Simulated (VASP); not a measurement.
A convergence study with VASP on BaZrO$_{3}$ (cubic perovskite): one setting is varied, all else stays as given below, so the limit is that of these other settings. Each run relaxes cell and ions from the cell shown.

```xyz
5
Lattice="4.1900 0.0000 0.0000 0.0000 4.1900 0.0000 0.0000 0.0000 4.1900" Properties=species:S:1:pos:R:3 pbc="T T T"
Ba     0.0000     0.0000     0.0000
Zr     2.0950     2.0950     2.0950
O      2.0950     0.0000     2.0950
O      0.0000     2.0950     2.0950
O      2.0950     2.0950     0.0000
```

Computed with PBE GGA, VASP's PBE PAW potentials (set 64) (plane waves; VASP). The tightest run used: 700 eV cut-off, 9×9×9 Γ-centred mesh, Gaussian smearing of 0.050 eV, potentials Ba_sv Zr_sv O.

Gaps are read on the run's mesh, which can miss a band edge.

```csv
setting,relaxed volume (Å³/atom),E (eV/atom),gap on the mesh (eV),irreducible k-points
2×2×2 mesh,15.351,-8.2239,2.895,4
3×3×3 mesh,15.204,-8.3341,3.342,4
5×5×5 mesh,15.187,-8.3474,3.222,10
```

These are the cheaper rows. Estimate the results at 9×9×9 mesh, and how far the last row shown lies from them.

```tsv
quantity	tightest run	last row shown is off by
relaxed volume (Å³/atom)	15.187	0.000
E (eV/atom)	-8.3478	0.0003
gap on the mesh (eV)	3.155	0.066
```

Left out are rungs that failed or repeat a setting and relaxations that didn't move; long series are thinned to 24 rows.

The compound is BaZrO3 in the cubic perovskite structure.
